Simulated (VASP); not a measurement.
# MnSe with r2SCAN: from relaxation to properties, part 6 of 7

Aim: relax MnSe, then compute properties on the relaxed cell. The start is a cell from a database of measured crystal structures.

VASP 6.6.1, plane waves and PAW; the level of theory is named at each step.

Still holding for the runs below: The magnetic order is the lowest of the few collinear ones that converged above; longer or canted patterns were not tried. The cell is doubled for it, so bands and modes from the zone boundary of the chemical cell fold onto Γ and the labels are those of the larger cell.

So far, gap on the k-mesh (eV): step 3 (magnetic order: antiferromagnetic, q = (0, 0, 1/2)) 1.60; step 10 (total and projected DOS (r2SCAN)) 1.51; step 11 (optical spectrum (r2SCAN)) 1.51; step 12 (volume scan with r2SCAN) 1.33; step 13 (volume scan with r2SCAN (run 2)) 1.41.

The database entry behind the starting cell differs from later determinations by our own check (about 0.4 % short), so it need not match the best structure at ambient conditions.

## 14. Volume scan with r2SCAN (run 3)

Level of this step: r2SCAN, spin-polarised from an antiferromagnetic start; plane waves and PAW (Mn_pv, Se) (VASP).

INCAR

```
SYSTEM = MnSe
PREC = Accurate
ENCUT = 400
EDIFF = 1E-06
NELM = 100
ISMEAR = 0
SIGMA = 0.05
LREAL = .FALSE.
ALGO = Normal
METAGGA = R2SCAN
LASPH = .TRUE.
NBANDS = 27
ISPIN = 2
MAGMOM = 4.355 -4.355 0 0
LMAXMIX = 4
LORBIT = 11
LWAVE = .FALSE.
LCHARG = .FALSE.
KPAR = 4
ISIF = 2
```

POSCAR

```
MnSe
1.0
    0.0000000000      2.6878823482      2.6878823482
    2.6878823482      0.0000000000      2.6878823482
    5.3731155957      5.3731155957      0.0026491006
Mn Se
2 2
Direct
    0.0000000000      0.0000000000      0.0000000000
    0.0000000000      0.0000000000      0.5000000000
    0.5000000000      0.5000000000      0.2500000000
    0.5000000000      0.5000000000      0.7500000000
```

KPOINTS

```
Automatic mesh
0
Gamma
7 7 7
0 0 0
```

The projector-augmented-wave data sets are Mn_pv and Se (PBE family, release 64).

Command:

```bash
$ mpirun -np 4 vasp_std
```

The program printed:

```text
[... set-up lines as in an earlier step ...]
 entering main loop
       N       E                     dE             d eps       ncg     rms          rms(c)
DAV:   1     0.292984079474E+03    0.29298E+03   -0.18872E+04  5344   0.126E+03
DAV:   2    -0.450622403061E+02   -0.33805E+03   -0.32759E+03  4815   0.378E+02
DAV:   3    -0.690932949871E+02   -0.24031E+02   -0.23685E+02  5700   0.105E+02
DAV:   4    -0.696789101307E+02   -0.58562E+00   -0.58388E+00  5381   0.160E+01
[...]
DAV:  17    -0.618774523050E+02    0.11250E-05   -0.11968E-07  2673   0.250E-03    0.977E-04
DAV:  18    -0.618774511715E+02    0.11335E-05   -0.15195E-08  2655   0.905E-04    0.328E-04
DAV:  19    -0.618774509414E+02    0.23008E-06   -0.31282E-09  2649   0.450E-04
   1 F= -.61877451E+02 E0= -.61877451E+02  d E =-.535245E-18  mag=    -0.0000
```

Wall time 84 s (4 MPI ranks of Intel Xeon 6975P-C (Granite Rapids), shared host); peak memory 1.1 GiB; 5.5 min of CPU time.

Parts of OUTCAR (step 14):

```text
  Total        0.7351015      0.7351015      0.7351015     -0.0382654      0.0382654      0.0382654
  in kB       15.1735879     15.1735879     15.1735879     -0.7898551      0.7898551      0.7898551
  external PRESSURE =      15.1735879 kB  Pullay stress =       0.0000000 kB

 POSITION                                       TOTAL-FORCE (eV/Angst)
 -----------------------------------------------------------------------------------
      0.00000      0.00000      0.00000         0.000000      0.000000     -0.000000
      2.68656      2.68656      0.00132        -0.000000      0.000000      0.000000
      2.68722      2.68722      2.68854        -0.000000     -0.000000     -0.000000
      5.37378      5.37378      2.68987        -0.000000     -0.000000      0.000000
 -----------------------------------------------------------------------------------
    total drift:                                0.000000      0.000000      0.000000

  FREE ENERGIE OF THE ION-ELECTRON SYSTEM (eV)
  ---------------------------------------------------
  free  energy   TOTEN  =       -61.8774509414 eV

  energy  without entropy=      -61.8774509414  energy(sigma->0) =      -61.87745094

 magnetization (x)
# of ion       s       p       d       tot
------------------------------------------
    1        0.020   0.015   4.303   4.337
    2       -0.020  -0.015  -4.303  -4.337
    3        0.000   0.000   0.000   0.000
    4        0.000   0.000   0.000   0.000
--------------------------------------------------
tot          0.000   0.000   0.000   0.000

[... 1 part as in an earlier step ...]

[... 2 further parts left out ...]
[key lines of the parts left out:]
E-fermi :   5.7243
```

Spin moment in the PAW sphere by atom:

```tsv
atom	spin moment in the PAW sphere (μB)
Mn1	4.34
Mn2	-4.34
Se3	0.00
Se4	0.00
```

The pressure falls from 3.22 to 1.52 GPa.

The run ends at a pressure of 1.52 GPa.

## 15. Volume scan with r2SCAN (run 4)

INCAR is that of step 14.

POSCAR

```
MnSe
1.0
    0.0000000000      2.7060442663      2.7060442663
    2.7060442663      0.0000000000      2.7060442663
    5.4094215321      5.4094215321      0.0026670005
Mn Se
2 2
Direct
    0.0000000000      0.0000000000      0.0000000000
    0.0000000000      0.0000000000      0.5000000000
    0.5000000000      0.5000000000      0.2500000000
    0.5000000000      0.5000000000      0.7500000000
```

KPOINTS is that of step 14.

Command:

```bash
$ mpirun -np 4 vasp_std
```

The program printed:

```text
[... set-up lines as in an earlier step ...]
 entering main loop
       N       E                     dE             d eps       ncg     rms          rms(c)
DAV:   1     0.289969641590E+03    0.28997E+03   -0.18920E+04  5384   0.125E+03
DAV:   2    -0.450113003524E+02   -0.33498E+03   -0.32458E+03  4848   0.376E+02
DAV:   3    -0.691155286605E+02   -0.24104E+02   -0.23596E+02  5606   0.104E+02
DAV:   4    -0.697326861635E+02   -0.61716E+00   -0.61539E+00  5413   0.162E+01
[...]
DAV:  17    -0.618889081537E+02    0.12965E-05   -0.12920E-07  2688   0.262E-03    0.990E-04
DAV:  18    -0.618889070615E+02    0.10921E-05   -0.15788E-08  2655   0.917E-04    0.336E-04
DAV:  19    -0.618889068731E+02    0.18841E-06   -0.31309E-09  2670   0.445E-04
   1 F= -.61888907E+02 E0= -.61888907E+02  d E =-.605378E-16  mag=     0.0000
```

Run time: 89 s. Hardware: 4 MPI ranks; peak memory 1.1 GiB; 5.8 min of CPU time.

From OUTCAR (step 15):

```text
  Total       -0.0074580     -0.0074580     -0.0074580     -0.0272608      0.0272608      0.0272608
  in kB       -0.1508662     -0.1508662     -0.1508662     -0.5514491      0.5514491      0.5514491
  external PRESSURE =      -0.1508662 kB  Pullay stress =       0.0000000 kB

 POSITION                                       TOTAL-FORCE (eV/Angst)
 -----------------------------------------------------------------------------------
      0.00000      0.00000      0.00000         0.000000      0.000000      0.000000
      2.70471      2.70471      0.00133        -0.000000     -0.000000     -0.000000
      2.70538      2.70538      2.70671        -0.000000     -0.000000     -0.000000
      5.41009      5.41009      2.70804         0.000000      0.000000      0.000000
 -----------------------------------------------------------------------------------
    total drift:                                0.000000      0.000000      0.000000

  FREE ENERGIE OF THE ION-ELECTRON SYSTEM (eV)
  ---------------------------------------------------
  free  energy   TOTEN  =       -61.8889068731 eV

  energy  without entropy=      -61.8889068731  energy(sigma->0) =      -61.88890687

 magnetization (x)
# of ion       s       p       d       tot
------------------------------------------
    1        0.021   0.015   4.319   4.355
    2       -0.021  -0.015  -4.319  -4.355
    3        0.000   0.000   0.000   0.000
    4        0.000   0.000   0.000   0.000
--------------------------------------------------
tot          0.000   0.000  -0.000  -0.000

[... 2 parts as in an earlier step ...]

[... 1 further part left out ...]
[key lines of the parts left out:]
E-fermi :   5.4560
```

The pressure falls from 1.52 to -0.02 GPa.

The run ends at a pressure of -0.02 GPa.

## 16. Volume scan with r2SCAN (run 5)

INCAR is that of step 15.

POSCAR

```
MnSe
1.0
    0.0000000000      2.7239656115      2.7239656115
    2.7239656115      0.0000000000      2.7239656115
    5.4452465598      5.4452465598      0.0026846633
Mn Se
2 2
Direct
    0.0000000000      0.0000000000      0.0000000000
    0.0000000000      0.0000000000      0.5000000000
    0.5000000000      0.5000000000      0.2500000000
    0.5000000000      0.5000000000      0.7500000000
```

KPOINTS is that of step 15.

Command:

```bash
$ mpirun -np 4 vasp_std
```

The program printed:

```text
[... set-up lines as in an earlier step ...]
 entering main loop
       N       E                     dE             d eps       ncg     rms          rms(c)
DAV:   1     0.287362741137E+03    0.28736E+03   -0.18929E+04  5392   0.125E+03
DAV:   2    -0.453199274045E+02   -0.33268E+03   -0.32204E+03  4835   0.375E+02
DAV:   3    -0.691901847303E+02   -0.23870E+02   -0.23431E+02  5691   0.104E+02
DAV:   4    -0.697717973879E+02   -0.58161E+00   -0.58022E+00  5453   0.159E+01
[...]
DAV:  16    -0.618858254608E+02   -0.14276E-05   -0.94268E-07  3452   0.103E-02    0.254E-03
DAV:  17    -0.618858241479E+02    0.13129E-05   -0.13726E-07  2676   0.272E-03    0.994E-04
DAV:  18    -0.618858232096E+02    0.93825E-06   -0.16388E-08  2688   0.923E-04
   1 F= -.61885823E+02 E0= -.61885823E+02  d E =-.172494E-16  mag=    -0.0000
```

Wall time 91 s (4 MPI ranks); peak memory 1.2 GiB; 6 min of CPU time.

Parts of OUTCAR (step 16):

```text
  Total       -0.6990871     -0.6990871     -0.6990871     -0.0153218      0.0153218      0.0153218
  in kB      -13.8643072    -13.8643072    -13.8643072     -0.3038619      0.3038619      0.3038619
  external PRESSURE =     -13.8643072 kB  Pullay stress =       0.0000000 kB

 POSITION                                       TOTAL-FORCE (eV/Angst)
 -----------------------------------------------------------------------------------
      0.00000      0.00000      0.00000         0.000000      0.000000      0.000000
      2.72262      2.72262      0.00134         0.000000     -0.000000      0.000000
      2.72329      2.72329      2.72464         0.000000      0.000000     -0.000000
      5.44592      5.44592      2.72598        -0.000000     -0.000000     -0.000000
 -----------------------------------------------------------------------------------
    total drift:                                0.000000      0.000000      0.000000

  FREE ENERGIE OF THE ION-ELECTRON SYSTEM (eV)
  ---------------------------------------------------
  free  energy   TOTEN  =       -61.8858232096 eV

  energy  without entropy=      -61.8858232096  energy(sigma->0) =      -61.88582321

 magnetization (x)
# of ion       s       p       d       tot
------------------------------------------
    1        0.022   0.015   4.335   4.372
    2       -0.022  -0.015  -4.335  -4.372
    3        0.000   0.000   0.000   0.000
    4        0.000   0.000   0.000   0.000
--------------------------------------------------
tot          0.000   0.000   0.000   0.000

[... 1 part as in an earlier step ...]

[... 2 further parts left out ...]
[key lines of the parts left out:]
E-fermi :   5.2249
```

Spin moment in the PAW sphere by atom:

```tsv
atom	spin moment in the PAW sphere (μB)
Mn1	4.37
Mn2	-4.37
Se3	0.00
Se4	0.00
```

The pressure falls from -0.02 to -1.39 GPa.

The run ends at a pressure of -1.39 GPa.

## 17. Volume scan with r2SCAN (run 6)

INCAR is that of step 16.

POSCAR

```
MnSe
1.0
    0.0000000000      2.7416541956      2.7416541956
    2.7416541956      0.0000000000      2.7416541956
    5.4806062945      5.4806062945      0.0027020966
Mn Se
2 2
Direct
    0.0000000000      0.0000000000      0.0000000000
    0.0000000000      0.0000000000      0.5000000000
    0.5000000000      0.5000000000      0.2500000000
    0.5000000000      0.5000000000      0.7500000000
```

KPOINTS is that of step 16.

Command:

```bash
$ mpirun -np 4 vasp_std
```

The program printed:

```text
[... set-up lines as in an earlier step ...]
 entering main loop
       N       E                     dE             d eps       ncg     rms          rms(c)
DAV:   1     0.284901513778E+03    0.28490E+03   -0.18923E+04  5408   0.124E+03
DAV:   2    -0.458578669966E+02   -0.33076E+03   -0.32024E+03  4837   0.372E+02
DAV:   3    -0.692526657403E+02   -0.23395E+02   -0.23046E+02  5759   0.103E+02
DAV:   4    -0.697973090561E+02   -0.54464E+00   -0.54329E+00  5413   0.156E+01
[...]
DAV:  16    -0.618711781619E+02   -0.18544E-05   -0.10262E-06  3413   0.110E-02    0.249E-03
DAV:  17    -0.618711768980E+02    0.12639E-05   -0.14324E-07  2637   0.279E-03    0.989E-04
DAV:  18    -0.618711761712E+02    0.72677E-06   -0.17287E-08  2634   0.945E-04
   1 F= -.61871176E+02 E0= -.61871176E+02  d E =-.238762E-14  mag=     0.0000
```

The job ended after 1.7 min (4 MPI ranks; peak memory 1.2 GiB; 6.6 min of CPU time).

Parts of OUTCAR (step 17):

```text
  Total       -1.3697547     -1.3697547     -1.3697547     -0.0153753      0.0153753      0.0153753
  in kB      -26.6425938    -26.6425938    -26.6425938     -0.2990584      0.2990584      0.2990584
  external PRESSURE =     -26.6425938 kB  Pullay stress =       0.0000000 kB

 POSITION                                       TOTAL-FORCE (eV/Angst)
 -----------------------------------------------------------------------------------
      0.00000      0.00000      0.00000        -0.000000     -0.000000     -0.000000
      2.74030      2.74030      0.00135         0.000000      0.000000      0.000000
      2.74098      2.74098      2.74233        -0.000000      0.000000     -0.000000
      5.48128      5.48128      2.74368         0.000000     -0.000000      0.000000
 -----------------------------------------------------------------------------------
    total drift:                                0.000000      0.000000      0.000000

  FREE ENERGIE OF THE ION-ELECTRON SYSTEM (eV)
  ---------------------------------------------------
  free  energy   TOTEN  =       -61.8711761712 eV

  energy  without entropy=      -61.8711761712  energy(sigma->0) =      -61.87117617

 magnetization (x)
# of ion       s       p       d       tot
------------------------------------------
    1        0.023   0.015   4.349   4.388
    2       -0.023  -0.015  -4.349  -4.388
    3        0.000   0.000   0.000   0.000
    4        0.000   0.000   0.000   0.000
--------------------------------------------------
tot          0.000   0.000   0.000   0.000

[... 1 part as in an earlier step ...]

[... 2 further parts left out ...]
[key lines of the parts left out:]
E-fermi :   4.9747
```

The pressure falls from -1.39 to -2.66 GPa.

The run ends at a pressure of -2.66 GPa.

## 18. Volume scan with r2SCAN (run 7)

A prediction first. A parabola through the 6 pressures of evenly scaled cells so far, P = -0.03 -73.4 t +173 t² GPa with t = ln(V/V₁) and V₁ the volume at scale 1, gives -3.72 GPa at t = +0.0583.

INCAR is that of step 17.

POSCAR

```
MnSe
1.0
    0.0000000000      2.7591174320      2.7591174320
    2.7591174320      0.0000000000      2.7591174320
    5.5155155560      5.5155155560      0.0027193079
Mn Se
2 2
Direct
    0.0000000000      0.0000000000      0.0000000000
    0.0000000000      0.0000000000      0.5000000000
    0.5000000000      0.5000000000      0.2500000000
    0.5000000000      0.5000000000      0.7500000000
```

KPOINTS is that of step 17.

Command:

```bash
$ mpirun -np 4 vasp_std
```

The program printed:

```text
[... set-up lines as in an earlier step ...]
 entering main loop
       N       E                     dE             d eps       ncg     rms          rms(c)
DAV:   1     0.283334348620E+03    0.28333E+03   -0.18978E+04  5424   0.124E+03
DAV:   2    -0.452482285960E+02   -0.32858E+03   -0.31766E+03  4829   0.368E+02
DAV:   3    -0.691881976065E+02   -0.23940E+02   -0.23532E+02  5802   0.102E+02
DAV:   4    -0.698097577323E+02   -0.62156E+00   -0.61982E+00  5368   0.159E+01
[...]
DAV:  15    -0.618431453147E+02    0.54989E-05   -0.11188E-05  5088   0.202E-02    0.890E-03
DAV:  16    -0.618431470445E+02   -0.17298E-05   -0.10679E-06  3425   0.115E-02    0.241E-03
DAV:  17    -0.618431460598E+02    0.98465E-06   -0.14851E-07  2631   0.283E-03
   1 F= -.61843146E+02 E0= -.61843146E+02  d E =-.150704E-13  mag=     0.0000
```

It took 1.8 min on 4 MPI ranks; peak memory 1.2 GiB.

From OUTCAR (step 18):

```text
  Total       -2.0009505     -2.0009505     -2.0009505     -0.0049675      0.0049675      0.0049675
  in kB      -38.1854164    -38.1854164    -38.1854164     -0.0947976      0.0947976      0.0947976
  external PRESSURE =     -38.1854164 kB  Pullay stress =       0.0000000 kB

 POSITION                                       TOTAL-FORCE (eV/Angst)
 -----------------------------------------------------------------------------------
      0.00000      0.00000      0.00000        -0.000000      0.000000     -0.000000
      2.75776      2.75776      0.00136         0.000000     -0.000000      0.000000
      2.75844      2.75844      2.75980        -0.000000     -0.000000      0.000000
      5.51620      5.51620      2.76116         0.000000      0.000000     -0.000000
 -----------------------------------------------------------------------------------
    total drift:                                0.000000      0.000000      0.000000

  FREE ENERGIE OF THE ION-ELECTRON SYSTEM (eV)
  ---------------------------------------------------
  free  energy   TOTEN  =       -61.8431460598 eV

  energy  without entropy=      -61.8431460598  energy(sigma->0) =      -61.84314606

 magnetization (x)
# of ion       s       p       d       tot
------------------------------------------
    1        0.024   0.015   4.363   4.403
    2       -0.024  -0.015  -4.363  -4.403
    3        0.000   0.000   0.000   0.000
    4        0.000   0.000   0.000   0.000
--------------------------------------------------
tot          0.000   0.000   0.000   0.000

[... 1 part as in an earlier step ...]

[... 2 further parts left out ...]
[key lines of the parts left out:]
E-fermi :   4.7479
```

The pressure falls from -2.66 to -3.82 GPa. The parabola predicted -3.72 GPa, +0.10 GPa off.

## 19. Side by side

Times are for 4 MPI ranks of Intel Xeon 6975P-C (Granite Rapids), shared host. Results by setting:

```tsv
no.	volume scale	energy above the lowest point (meV/atom)	pressure (GPa)	gap on the k-mesh (eV)	time	memory (GiB)
1	0.94	21.17	5.200	1.332	48 s	0.98
2	0.96	9.73	3.222	1.411	79 s	1.1
3	0.98	2.86	1.517	1.485	84 s	1.1
4	1	0	-0.01509	1.554	89 s	1.1
5	1.02	0.77	-1.386	1.619	91 s	1.2
6	1.04	4.43	-2.664	1.680	1.7 min	1.2
7	1.06	11.44	-3.819	1.737	1.8 min	1.2
```

## 20. Fit for r2SCAN

This step: Birch-Murnaghan fit, r2SCAN; plane waves and PAW (VASP 6.6.1).

Derived from the runs above.

This step gave:

- pressure derivative of the bulk modulus: 4.484
- r.m.s. error of the fit: 7.51e-5 eV/atom
- minimum inside the sampled range: yes
- bulk modulus: 70.69 GPa
- equilibrium volume of the fit: 19.92 Å³/atom

The energy above the fitted minimum by volume:

```tsv
volume (Å³/atom)	energy above the fitted minimum (eV/atom)
18.613	0.0213
19.009	0.00990
19.405	0.00304
19.801	1.8e-4
20.197	9.5e-4
20.593	0.00461
20.989	0.0116
```

The fitted volume lies +0.59 % from the relaxed one. At a finite cutoff and mesh the minimum of the energy and the zero of the stress don't quite coincide, and the relaxation stops at a threshold.

[end of part 6 of 7]

[Lines on the potential files, build, host, timing and source positions are cut from VASP's logs without a mark.]

[Logs are printed without paths, hosts, clocks, repeated set-up lines and the standing remarks that a program may print on its own settings, such as how far it seeks lower states.]

[Hosts, paths, dates, database ids (printed as entryN), source tags and the programs' standing remarks are cut or masked in the printed files.]

[A measured line is paired with the nearest computed mode of its activity, which favours agreement.]

[In band tables of VASP the shares of atoms and orbitals are scaled to a sum of 1 inside the atoms' spheres.]
